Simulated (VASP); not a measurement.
Here is the system:

```
CELL_PARAMETERS angstrom
      0.00000     2.88859     2.88859
      2.88859     0.00000     2.88859
      2.88859     2.88859     0.00000
ATOMIC_POSITIONS crystal
  Eu 0.00000 0.00000 0.00000
  S  0.50000 0.50000 0.50000
```

The numbers are results of PBEsol GGA, VASP's PBE PAW potentials (set 64) (plane waves; VASP), not measurements. Numerical set-up: 400 eV cut-off, 11×11×11 Γ-centred mesh, Gaussian smearing of 0.010 eV, potentials Eu_2 S.

The 4f electrons are frozen in the core of the lanthanide potential, so 4f levels, which can set the real gap, and their magnetism are missing. The dielectric response may not be converged in the k-mesh; for small gaps it tends to come out too large.

Q: The job: EuS (rock salt), 2 atoms, PBEsol, DFPT for ε, Born charges and Γ modes, 400 eV, 11×11×11 Γ-centred mesh. Roughly how much core time does it take on a busy server core?

A: About 20 core-minutes (one run on a shared machine, a rough figure). It had 56 irreducible k-points, 11 bands, up to 895 plane waves and 167 electronic steps.

The compound is EuS in the rock salt structure. It was relaxed first, which changed the volume by -9 %.
